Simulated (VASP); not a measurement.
A convergence study with VASP on Cu$_{3}$Au (L1_2): one setting is varied, all else stays as given below, so the limit is that of these other settings.

```xyz
4
Lattice="3.7500 0.0000 0.0000 0.0000 3.7500 0.0000 0.0000 0.0000 3.7500" Properties=species:S:1:pos:R:3 pbc="T T T"
Cu     0.0000     1.8750     1.8750
Cu     1.8750     0.0000     1.8750
Cu     1.8750     1.8750     0.0000
Au     0.0000     0.0000     0.0000
```

Level of theory: PBE GGA, VASP's PBE PAW potentials (set 64) (plane waves; VASP 6.6.1). The tightest run used: 550 eV cut-off, 13×13×13 Monkhorst-Pack mesh, first-order Methfessel-Paxton smearing of 0.10 eV, potentials Cu Au.

Question: The settings run are 1×1×1 mesh; 2×2×2 mesh; 3×3×3 mesh; 4×4×4 mesh; 5×5×5 mesh; 6×6×6 mesh; 7×7×7 mesh; 8×8×8 mesh; 9×9×9 mesh; 10×10×10 mesh; 11×11×11 mesh; 12×12×12 mesh; 13×13×13 mesh. From which on does the stress (every component) stay within 0.5 GPa of the tightest run?

Answer: From 7×7×7 mesh on: it is off by 0.17 there and by no more than 0.5 in any finer run, while 6×6×6 mesh is off by 0.54.
```csv
setting,E (eV/atom),pressure (GPa),irreducible k-points,difference judged (GPa)
1×1×1 mesh,-1.3071,47.37,1,43.19
2×2×2 mesh,-2.9412,10.45,1,6.27
3×3×3 mesh,-3.5088,7.25,4,3.06
4×4×4 mesh,-3.5831,6.00,4,1.82
5×5×5 mesh,-3.6105,3.94,10,0.25
6×6×6 mesh,-3.6344,3.64,10,0.54
7×7×7 mesh,-3.6418,4.01,20,0.17
8×8×8 mesh,-3.6443,3.87,20,0.31
9×9×9 mesh,-3.6465,4.11,35,0.07
10×10×10 mesh,-3.6438,4.22,35,0.04
11×11×11 mesh,-3.6435,4.05,56,0.13
12×12×12 mesh,-3.6438,4.14,56,0.04
13×13×13 mesh,-3.6430,4.18,84,0.00
```

The compound is Cu3Au in the L1_2 structure. The cell was not relaxed at this level.
